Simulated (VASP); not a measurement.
A convergence study with VASP on SiC (zinc blende): one setting is varied, all else stays as given below, so the limit is that of these other settings.

```xyz
2
Lattice="0.0000 2.1800 2.1800 2.1800 0.0000 2.1800 2.1800 2.1800 0.0000" Properties=species:S:1:pos:R:3 pbc="T T T"
Si     0.0000     0.0000     0.0000
C      1.0900     1.0900     1.0900
```

These are LDA (Ceperley-Alder, Perdew-Zunger), VASP's LDA PAW potentials (set 64) (plane waves; VASP) values and carry that method's errors. The tightest run used: 700 eV cut-off, 9×9×9 Γ-centred mesh, Gaussian smearing of 0.010 eV, potentials Si C. The Γ modes are without LO–TO splitting, so the highest one here is the transverse optical mode; the longitudinal one of this polar crystal lies well above it.

Question: The settings run are ENCUT = 300; ENCUT = 400; ENCUT = 500; ENCUT = 600; ENCUT = 700. From which on does the highest Γ mode stay within 1 cm⁻¹ of the tightest run?

Answer: From ENCUT = 400 on: it is off by 0.5 there and by no more than 1 in any finer run, while ENCUT = 300 is off by 5.3.
```json
[
 {"setting": "ENCUT = 300", "mean ε∞": "7.08", "highest Γ mode (cm⁻¹)": "773.6", "plane waves": "262", "difference judged (cm⁻¹)": "5.3"},
 {"setting": "ENCUT = 400", "mean ε∞": "7.06", "highest Γ mode (cm⁻¹)": "778.4", "plane waves": "385", "difference judged (cm⁻¹)": "0.5"},
 {"setting": "ENCUT = 500", "mean ε∞": "7.06", "highest Γ mode (cm⁻¹)": "778.7", "plane waves": "534", "difference judged (cm⁻¹)": "0.2"},
 {"setting": "ENCUT = 600", "mean ε∞": "7.06", "highest Γ mode (cm⁻¹)": "778.7", "plane waves": "702", "difference judged (cm⁻¹)": "0.2"},
 {"setting": "ENCUT = 700", "mean ε∞": "7.06", "highest Γ mode (cm⁻¹)": "778.9", "plane waves": "893", "difference judged (cm⁻¹)": "0.0"}
]
```

Left out are rungs that failed or repeat a setting and relaxations that didn't move; long series are thinned to 24 rows.

The compound is SiC in the zinc blende structure. The cell was not relaxed at this level.
